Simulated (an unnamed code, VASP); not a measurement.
# Cross-check of PtS2 between VASP and the unnamed code, part 3 of 3

One calculation is typed for both programs; each brings its own data sets. How far apart do they land? The cell is taken from a series of runs on this material, whose earlier steps may have relaxed, scaled, displaced or heated it; both programs get it as it stands.

VASP 6.6.1 and the unnamed code.

So far: Starting point; the unnamed code: zone-centre phonons, PBE with D3(BJ); VASP: zone-centre phonons, PBE with D3(BJ).

## (4) Side by side

Known differences besides the potentials themselves: fixed occupations in the unnamed code, narrow Gaussian smearing in VASP; the unnamed code cuts the interaction across the vacuum, VASP repeats the sheet without a dipole correction; the data sets hold 60 valence electrons in the unnamed code (on its PAW soft_1 files) and 44 in VASP; the cutoff is 420 eV in the unnamed code and 500 eV in VASP; the unnamed code takes the dispersion share of the force constants at frozen C6 weights, VASP differentiates the full forces; VASP uses finite displacements, the unnamed code perturbation theory. Total energies have different zeros and are not compared.

Compared:

```csv
quantity,unnamed code,VASP,difference
optical mode 1 (cm⁻¹),32.5,32.8,-0.3
optical mode 2 to 3 (cm⁻¹),33.9,33.8,+0.1
optical mode 4 to 5 (cm⁻¹),287.5,286.4,+0.41 %
optical mode 6 to 7 (cm⁻¹),289.3,288.1,+0.41 %
optical mode 8 to 9 (cm⁻¹),312.1,311.4,+0.21 %
optical mode 10 (cm⁻¹),318.6,318.6,+0.01 %
optical mode 11 (cm⁻¹),320.6,320.4,+0.05 %
optical mode 12 (cm⁻¹),330.6,330.1,+0.16 %
optical mode 13 to 14 (cm⁻¹),335.6,334.7,+0.25 %
optical mode 15 (cm⁻¹),339.7,339.2,+0.15 %
```

Modes are paired by rising frequency, not by their patterns, so a pair may set unlike modes beside each other; they are those without the splitting of longitudinal modes. Where the cell holds vacuum, a pressure given here is an average over it and none of the material.

## (5) Summary of results

| Item | Value |
| --- | --- |
| r.m.s. difference of the optical zone-centre modes, each program's sorted by frequency (zone-centre phonons, PBE with D3(BJ)) | 0.75 cm⁻¹ |

What this shows: The r.m.s. difference of the optical zone-centre modes, each program's sorted by frequency is 0.75 cm⁻¹ (zone-centre phonons, PBE with D3(BJ)). The data sets hold unlike numbers of valence electrons (60 in the unnamed code and 44 in VASP), so part of the differences may come from the potentials. Such differences can come from data sets, numerical settings and the points named under the comparisons, not from the functional's error against experiment.

Measured cost of the runs behind these results (PBE+D3(BJ), PtS2, 6 atoms, k-mesh 9×9×1), on shared hosts:

| program | run | cutoff | hardware | wall time |
| --- | --- | --- | --- | --- |
| VASP | finite displacements | 500 eV | 2 MPI ranks of AMD EPYC 9R45 (Zen 5) | not given |
| unnamed code | DFPT phonons | 420 eV | 8 threads of Arm Neoverse V1 | 92 s |

[Lines on the potential files, build, host, timing and source positions are cut from VASP's logs without a mark.]

[Logs are printed without paths, hosts, clocks, repeated set-up lines and the standing remarks that a program may print on its own settings, such as how far it seeks lower states.]

[Hosts, paths, dates, database ids (printed as entryN), source tags and the programs' standing remarks are cut or masked in the printed files.]

[VASP runs that did not converge can be left out without a line of their own.]
